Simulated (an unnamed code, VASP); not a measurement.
**One calculation of SiSnF2, two programs**

```
Si Sn F
1.0
     4.53196    0.00000    0.00000
    -2.26598    3.84784    0.00000
     0.00000    0.00000   32.00000
Si Sn F
1 1 2
Direct
  0.33241 0.66482 0.51042
  0.66789 0.33578 0.49001
  0.33131 0.66262 0.56162
  0.66839 0.33678 0.42920
```

Change from the starting cell: strain along x +0.020, atoms relaxed.

Alike in both runs: functional PBE; dispersion D3(BJ); k mesh 9 × 9 × 1; occupations gaussian, width 0.02 eV; no spin polarisation.

The unnamed code relaxed the structure, and its values are those at the end. VASP's run is a single point on that final structure, the one shown.

|  | VASP | unnamed code |
| --- | --- | --- |
| version | VASP 6.6.1 | unnamed code |
| potentials or method | VASP PAW PBE potentials, release 64 (Si, Sn_d, F) | scalar-relativistic, plane waves, PAW |
| plane-wave cutoff (eV) | 520 | 420 |
| valence electrons in the cell | 32 | 32 |

```csv
,VASP,unnamed code,unnamed code less VASP
gap on the k mesh at the Fermi level (eV),0.23,0.23,+0.006
least direct gap on the mesh (eV),0.23,0.23,+0.006
rms of the force components (eV/Å),0.099,0.003,-0.0958
```

The functional is the same, so the differences come from potentials, cutoffs and numerics. The unnamed code warned: «stress_scf_threshold_loose».

Caveats: spin-orbit coupling is left out, which moves the levels of the heavy elements.
